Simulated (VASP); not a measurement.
# AlAs (F-43m) in VASP: single point with HSE06

Aim: the single point of AlAs with HSE06.

Program: VASP 6.6.1. These are calculated values, not measurements. Logs are shortened: lines on timing, memory, paths and dates and some standing lists are left out, and cuts for length are marked.

### Step 1. The cell of the first run

Symmetry: F-43m, No. 216, cubic system. The conventional cell has a = 5.676 Å, b = 5.676 Å, c = 5.676 Å, α = 90.00°, β = 90.00°, γ = 90.00°. Al (site symmetry -43m) has 4 As at 2.46 Å within 3.2 Å. As (site symmetry -43m) has 4 Al at 2.46 Å within 3.2 Å.

### Step 2. Single point, HSE06

File POSCAR:

```
AlAs
1.0
    0.0000000000      2.8382238926      2.8382238926
    2.8382238926      0.0000000000      2.8382238926
    2.8382238926      2.8382238926      0.0000000000
Al As
1 1
Direct
    0.0000000000      0.0000000000      0.0000000000
    0.2500000000      0.2500000000      0.2500000000
```

File INCAR.step1:

```
ALGO = Normal
EDIFF = 1E-5
ENCUT = 400
GGA = PE
GGA_COMPAT = False
ISIF = 2
ISMEAR = 0
LASPH = True
LCHARG = False
LREAL = False
LUSENCCL = False
LWAVE = True
NBANDS = 11
NELM = 120
PREC = Accurate
SIGMA = 0.01
```

File INCAR.step2:

```
ALGO = Normal
EDIFF = 1E-6
ENCUT = 400
GGA = PE
GGA_COMPAT = False
HFSCREEN = 0.2079
ISIF = 2
ISMEAR = 0
ISTART = 1
LASPH = True
LCHARG = False
LHFCALC = True
LREAL = False
LUSENCCL = False
LWAVE = False
NBANDS = 11
NELM = 120
PREC = Accurate
PRECFOCK = Normal
SIGMA = 0.01
```

File KPOINTS:

```
k-points
0
Gamma
  6 6 6
```

Potentials or basis: VASP PAW PBE potentials, release 64 (Al, As).

Launch:

```bash
> cat potpaw_PBE.64/Al/POTCAR potpaw_PBE.64/As/POTCAR > POTCAR
> cp INCAR.step1 INCAR
> mpirun -np 1 vasp_std > vasp.out
> cp INCAR.step2 INCAR
> mpirun -np 1 vasp_std > vasp.out
```

OUTCAR:

```text
EDIFF = 1E-6
   ENCUT = 400
   GGA = PE
   HFSCREEN = 0.2079
   ISIF = 2
   ISMEAR = 0
   ISTART = 1
   LASPH = True
   LHFCALC = True
   LREAL = False
   NELM = 120
   PREC = Accurate
   PRECFOCK = Normal

 ion  position               nearest neighbor table
   1  0.000  0.000  0.000-   2 2.46   2 2.46   2 2.46   2 2.46
   2  0.250  0.250  0.250-   1 2.46   1 2.46   1 2.46   1 2.46

  LATTYP: Found a face centered cubic cell.
 ALAT       =     5.6764477852

  Lattice vectors:

 A1 = (   0.0000000000,   2.8382238926,   2.8382238926)
 A2 = (   2.8382238926,   0.0000000000,   2.8382238926)
 A3 = (   2.8382238926,   2.8382238926,   0.0000000000)

Analysis of symmetry for initial positions (statically):
=====================================================================
 Subroutine PRICEL returns:
 Original cell was already a primitive cell.

 Routine SETGRP: Setting up the symmetry group for a
 face centered cubic supercell.

 Subroutine GETGRP returns: Found 24 space group operations
 (whereof 24 operations were pure point group operations)
 out of a pool of 48 trial point group operations.

The static configuration has the point symmetry T_d .

Analysis of symmetry for dynamics (positions and initial velocities):
=====================================================================
 Subroutine PRICEL returns:
 Original cell was already a primitive cell.

 Routine SETGRP: Setting up the symmetry group for a
 face centered cubic supercell.

 Subroutine GETGRP returns: Found 24 space group operations
 (whereof 24 operations were pure point group operations)
 out of a pool of 48 trial point group operations.

The dynamic configuration has the point symmetry T_d .

 Subroutine INISYM returns: Found 24 space group operations
 (whereof 24 operations are pure point group operations),
 and found     1 'primitive' translations

----------------------------------------------------------------------------------------

                                     Primitive cell

  volume of cell :      45.7267

  direct lattice vectors                    reciprocal lattice vectors
     0.000000000  2.838223893  2.838223893    -0.176166511  0.176166511  0.176166511
     2.838223893  0.000000000  2.838223893     0.176166511 -0.176166511  0.176166511
     2.838223893  2.838223893  0.000000000     0.176166511  0.176166511 -0.176166511

  length of vectors
     4.013854722  4.013854722  4.013854722     0.305129347  0.305129347  0.305129347

  position of ions in fractional coordinates (direct lattice)
     0.000000000  0.000000000  0.000000000
     0.250000000  0.250000000  0.250000000

  ion indices of the primitive-cell ions
   primitive index   ion index
                 1           1
                 2           2

----------------------------------------------------------------------------------------

 KPOINTS: k-points

Automatic generation of k-mesh.
 Grid dimensions read from file:
 generate k-points for:    6    6    6

 Generating k-lattice:

  Cartesian coordinates                     Fractional coordinates (reciprocal lattice)
    -0.029361085  0.029361085  0.029361085     0.166666667  0.000000000  0.000000000
     0.029361085 -0.029361085  0.029361085     0.000000000  0.166666667  0.000000000
     0.029361085  0.029361085 -0.029361085     0.000000000  0.000000000  0.166666667

  Length of vectors
     0.050854891  0.050854891  0.050854891

  Shift w.r.t. Gamma in fractional coordinates (k-lattice)
     0.000000000  0.000000000  0.000000000

 Subroutine IBZKPT returns following result:
 ===========================================

 Found     16 irreducible k-points:

 Following reciprocal coordinates:
            Coordinates               Weight
  0.000000  0.000000  0.000000      1.000000
  0.166667  0.000000  0.000000      8.000000
  0.333333  0.000000  0.000000      8.000000
  0.500000  0.000000  0.000000      4.000000
  0.166667  0.166667  0.000000      6.000000
  0.333333  0.166667  0.000000     24.000000
[... 8 lines left out ...]
 -0.333333  0.333333  0.166667     24.000000
 -0.333333  0.500000  0.166667     12.000000
   k-points           NKPTS =     16   k-points in BZ     NKDIM =    216   number of bands    NBANDS=     11
   number of dos      NEDOS =    301   number of ions     NIONS =      2
   total plane-waves  NPLWV =  21952
   dimension x,y,z NGX =    28 NGY =   28 NGZ =   28
   dimension x,y,z NGXF=    56 NGYF=   56 NGZF=   56
   ions per type =               1   1
   NGX,Y,Z   is equivalent  to a cutoff of  11.60, 11.60, 11.60 a.u.
   NGXF,Y,Z  is equivalent  to a cutoff of  23.19, 23.19, 23.19 a.u.
 SYSTEM =  unknown system
   PREC   = accura    normal or accurate (medium, high low for compatibility)
   ISTART =      1    job   : 0-new  1-cont  2-samecut
   ICHARG =      0    charge: 1-file 2-atom 10-const
   ISPIN  =      1    spin polarized calculation?
   LNONCOLLINEAR =      F non collinear calculations
   LSORBIT =      F    spin-orbit coupling
   LASPH  =      T    aspherical Exc in radial PAW
   ENCUT  =  400.0 eV  29.40 Ry    5.42 a.u.   6.55  6.55  6.55*2*pi/ulx,y,z
   NELM   =    120;   NELMIN=  2; NELMDL=  0     # of ELM steps
   EDIFF  = 0.1E-05   stopping-criterion for ELM
   LREAL  =      F    real-space projection
   EDIFFG = 0.1E-04   stopping-criterion for IOM
   NSW    =      0    number of steps for IOM
   IBRION =     -1    ionic relax: 0-MD 1-quasi-New 2-CG
   NFREE  =      0    steps in history (QN), initial steepest desc. (CG)
   ISIF   =      2    stress and relaxation
   ISYM   =      3    0-nonsym 1-usesym 2-fastsym
   POTIM  = 0.5000    time-step for ionic-motion
   TEBEG  =    0.0;   TEEND  =   0.0 temperature during run
   PSTRESS=    0.0 pullay stress
   NELECT =       8.0000    total number of electrons
   NUPDOWN=      -1.0000    fix difference up-down
   EMIN   =  10.00;   EMAX   =-10.00  energy-range for DOS
   EFERMI =   0.00;   METHOD = LEGACY
   ISMEAR =     0;   SIGMA  =   0.01  broadening in eV -4-tet -1-fermi 0-gaus
   EFERMI_NEDOS =   21; number of points for ismear=-14 and -15
   IALGO  =     38    algorithm
   IMIX   =      1    mixing-type and parameters
     AMIX     =   0.40;   BMIX     =  1.00
     AMIX_MAG =   1.60;   BMIX_MAG =  1.00
  volume/ion in A,a.u.               =      22.86       154.29
  Fermi-wavevector in a.u.,A,eV,Ry     =   0.915619  1.730269 11.406558  0.838358
  Thomas-Fermi vector in A             =   2.040381
   LORBIT       =      0    0 simple, 1 ext, 2 COOP (PROOUT), +10 PAW based schemes
   GGA     = PE    functional components
   LHFCALC =     T    Hartree Fock is set to
   PRECFOCK=normal    Normal, Fast or Accurate (Low or Medium for compatibility)
   ENCUT4O =  -1.0   cutoff for four orbital integrals eV
   NKREDX  =     1    reduce k-point grid by
   NKREDY  =     1    reduce k-point grid by
   NKREDZ  =     1    reduce k-point grid by
   AEXX    =    0.2500 exact exchange contribution
   HFSCREEN=    0.2079 screening length (either q_TF or 0.3 A-1)
   HFSCREENC=   0.2079 screening length for correlation (either q_TF or 0.3 A-1)
   ENCUTFOCK=  -1.0 apply spherical cutoff to Coloumb kernel
   IVDW    =     0    specifies the selected vdW correction
   LEPSILON=     F    determine dielectric tensor
   LRPA    =     F    only Hartree local field effects (RPA)
 non-spin polarized calculation
 Gauss-broadening in eV      SIGMA  =   0.01
  energy-cutoff  :      400.00
  volume of cell :       45.73
 maximum number of plane-waves:       869
 NGX is ok and might be reduce to    28
  NGX = 20; NGY = 20; NGZ = 20

 number of electron       7.9999999 magnetization

 Free energy of the ion-electron system (eV)
  ---------------------------------------------------
  ext. energy  EPLUGINS =         0.00000000
  ---------------------------------------------------
  free energy    TOTEN  =       -10.96481519 eV

  energy without entropy =      -10.96481519  energy(sigma->0) =      -10.96481519

 E-fermi :   3.4631     XC(G=0):  -7.5268

 val. band max:        3.3607236811   @ k =   0.0000   0.0000   0.0000
 cond. band min:       5.4622905564   @ k =   0.5000   0.5000   0.0000
 fundamental gap:      2.1015668753
 Fermi energy:         3.4630721467

 k-point     1 :       0.0000    0.0000    0.0000
  band No.  band energies     occupation
      1      -9.6709      2.00000
      2       3.3607      2.00000
      3       3.3607      2.00000
      4       3.3607      2.00000
      5       6.2195      0.00000
      6       8.4921      0.00000
      7       8.4921      0.00000
      8       8.4921      0.00000
      9      13.1967      0.00000
     10      13.4301      0.00000
     11      13.4301      0.00000

 k-point     2 :       0.1667    0.0000    0.0000
  band No.  band energies     occupation
      1      -9.3737      2.00000
      2       1.1573      2.00000
      3       3.0810      2.00000
      4       3.0810      2.00000
      5       6.9833      0.00000
      6       8.9577      0.00000
      7       8.9577      0.00000
      8       9.4258      0.00000
      9      12.5910      0.00000
     10      12.5910      0.00000
     11      14.0993      0.00000

 k-point     3 :       0.3333    0.0000    0.0000
  band No.  band energies     occupation
      1      -8.6189      2.00000
      2      -1.5100      2.00000
      3       2.6443      2.00000
      4       2.6443      2.00000
      5       6.4879      0.00000
      6       9.0974      0.00000
      7       9.0974      0.00000
      8      11.8414      0.00000
      9      13.4613      0.00000
     10      13.4613      0.00000
     11      13.7287      0.00000
[... 155 lines left out ...]
 k-point    15 :      -0.3333    0.3333    0.1667
  band No.  band energies     occupation
      1      -7.6257      2.00000
      2      -2.2353      2.00000
      3      -0.0469      2.00000
      4       1.1953      2.00000
      5       8.0734      0.00000
      6       8.8035      0.00000
      7      11.0486      0.00000
      8      11.7603      0.00000
      9      12.8027      0.00000
     10      16.0507      0.00000
     11      17.3520      0.00000

 k-point    16 :      -0.3333    0.5000    0.1667
  band No.  band energies     occupation
      1      -7.4444      2.00000
      2      -2.3220      2.00000
      3       0.2005      2.00000
      4       0.4855      2.00000
      5       7.2706      0.00000
      6       8.2742      0.00000
      7      11.5152      0.00000
      8      12.2060      0.00000
      9      15.1874      0.00000
     10      16.8783      0.00000
     11      17.1897      0.00000

------------------------ aborting loop because EDIFF is reached ----------------------------------------

  FORCE on cell =-STRESS in cart. coord.  units (eV):
  Direction    XX          YY          ZZ          XY          YZ          ZX
  --------------------------------------------------------------------------------------
  -------------------------------------------------------------------------------------
  Total       -0.0004881     -0.0004881     -0.0004881     -0.0000000      0.0000000     -0.0000000
  in kB       -0.0171033     -0.0171033     -0.0171033     -0.0000000      0.0000000     -0.0000000
  external PRESSURE =      -0.0171033 kB  Pullay stress =       0.0000000 kB

 VOLUME and BASIS-vectors are now :
 -----------------------------------------------------------------------------
  energy-cutoff  :      400.00
  volume of cell :       45.73
      direct lattice vectors                 reciprocal lattice vectors
     0.000000000  2.838223893  2.838223893    -0.176166511  0.176166511  0.176166511
     2.838223893  0.000000000  2.838223893     0.176166511 -0.176166511  0.176166511
     2.838223893  2.838223893  0.000000000     0.176166511  0.176166511 -0.176166511

 POSITION                                       TOTAL-FORCE (eV/Angst)
 -----------------------------------------------------------------------------------
      0.00000      0.00000      0.00000         0.000000      0.000000      0.000000
      1.41911      1.41911      1.41911        -0.000000     -0.000000     -0.000000
 -----------------------------------------------------------------------------------
    total drift:                                0.000000      0.000000      0.000000

  FREE ENERGIE OF THE ION-ELECTRON SYSTEM (eV)
  ---------------------------------------------------
  free  energy   TOTEN  =       -10.9648151945 eV

  energy  without entropy=      -10.9648151945  energy(sigma->0) =      -10.96481519
```

Run time: 15 min. Hardware: 1 × NVIDIA H100 80GB with 1 thread of AMD EPYC 7R13 (Zen 3), shared host; peak memory 1.2 GiB.

What came out:

```yaml
Free_energy: -10.9648 eV
Pressure: 0.0 GPa
Band_gap_on_the_k_mesh: 2.10 eV (least direct gap 2.86 eV)
```

Caveat: the PAW data sets were made with another functional, which shifts forces and pressure a little.
